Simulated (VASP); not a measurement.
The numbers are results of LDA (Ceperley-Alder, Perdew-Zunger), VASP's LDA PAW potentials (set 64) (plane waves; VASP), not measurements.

VASP ran on this input.

INCAR:
```
IBRION=2
LWAVE=.FALSE.
ISMEAR=1   # Methfessel-Paxton
ALGO=Normal   # blocked Davidson
SIGMA=0.1   # width (eV)
SYSTEM=V3Si
LMAXMIX=4   # l cut-off of mixed one-centre charges
LCHARG=.FALSE.
NELM=100   # most electronic steps
PREC=Accurate
LASPH=.TRUE.
EDIFF=1E-6   # SCF stop (eV)
PSTRESS=200   # kbar
ENCUT=500
LREAL=.FALSE.
ISIF=3
EDIFFG=-0.02   # ionic stop
NSW=40
```

File POSCAR:
```
V3Si
1
    4.4938352363     0.0000000000     0.0000000000
    0.0000000000     4.4938352363     0.0000000000
    0.0000000000    -0.0000000000     4.4938352363
V Si
6 2
Direct
  0.2500000000   0.0000000000   0.5000000000
  0.5000000000   0.2500000000   0.0000000000
  0.5000000000   0.7500000000   0.0000000000
  0.7500000000   0.0000000000   0.5000000000
  0.0000000000   0.5000000000   0.7500000000
  0.0000000000   0.5000000000   0.2500000000
  0.5000000000   0.5000000000   0.5000000000
  0.0000000000   0.0000000000   0.0000000000
```

File KPOINTS:
```
Automatic mesh
0
Gamma
7 7 7
0 0 0
```

POTCAR, in this order: V_sv Si (LDA.64 set). Program: vasp_std.

Question: What will the output report for the number of irreducible k-points (NKPTS), largest plane-wave count, number of space-group operations, FFT grid (NGX, NGY, NGZ)?

Answer: 
| Property | Value |
|---|---|
| number of irreducible k-points (NKPTS) | 20 |
| largest plane-wave count | 2325 |
| number of space-group operations | 48 |
| FFT grid (NGX, NGY, NGZ) | 36 × 36 × 36 |

The compound is V3Si in the A15 structure. This run relaxes it under an external pressure of 20 GPa. Symmetry was kept, so distortions that lower it aren't found. The run is not spin-polarised, so no magnetic state was tried.
